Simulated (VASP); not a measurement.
OSZICAR of a VASP run on ZrC (rock salt):

### OSZICAR
```
       N       E                     dE             d eps       ncg     rms          rms(c)
DAV:   1     0.124424728114E+03    0.12442E+03   -0.10059E+04  2496   0.157E+03
DAV:   2    -0.169488795901E+02   -0.14137E+03   -0.13264E+03  2872   0.363E+02
DAV:   3    -0.233134753164E+02   -0.63646E+01   -0.62549E+01  3576   0.698E+01
DAV:   4    -0.235832160136E+02   -0.26974E+00   -0.26942E+00  3232   0.133E+01
DAV:   5    -0.235881915826E+02   -0.49756E-02   -0.49749E-02  3576   0.169E+00    0.262E+01
DAV:   6    -0.205608248220E+02    0.30274E+01   -0.13420E+01  2816   0.274E+01    0.109E+01
DAV:   7    -0.204793081563E+02    0.81517E-01   -0.51138E-01  2908   0.612E+00    0.749E+00
DAV:   8    -0.204701346022E+02    0.91736E-02   -0.10534E-01  2716   0.305E+00    0.143E+00
DAV:   9    -0.204672586527E+02    0.28759E-02   -0.23384E-02  3024   0.102E+00    0.507E-01
DAV:  10    -0.204673839271E+02   -0.12527E-03   -0.17455E-03  2868   0.530E-01    0.325E-01
DAV:  11    -0.204672570836E+02    0.12684E-03   -0.46975E-04  2820   0.173E-01    0.194E-02
DAV:  12    -0.204672549553E+02    0.21283E-05   -0.71686E-06  3340   0.324E-02    0.103E-02
DAV:  13    -0.204672547507E+02    0.20458E-06   -0.21126E-07  1492   0.464E-03
   1 F= -.17511163E+02 E0= -.17511117E+02  d E =-.175112E+02
```

Q: Which electronic solver shows in the log?

A: It is blocked Davidson (ALGO = Normal, or the opening steps of other solvers). The INCAR had ALGO = Normal.

Q: Can the final energy be trusted as converged?

A: The calculation finished and met its thresholds. It stopped with EDIFF = 1E-6, NELM = 100, NSW = 40 and EDIFFG = -0.02 after 1 ionic step (PBEsol GGA, plane waves, VASP's PBE PAW potentials (set 64)).

The compound is ZrC in the rock salt structure. This run relaxes it under an external pressure of 20 GPa (PSTRESS = 200), so F in the last line is an enthalpy: it includes the PV term, which the energies in the DAV lines leave out.
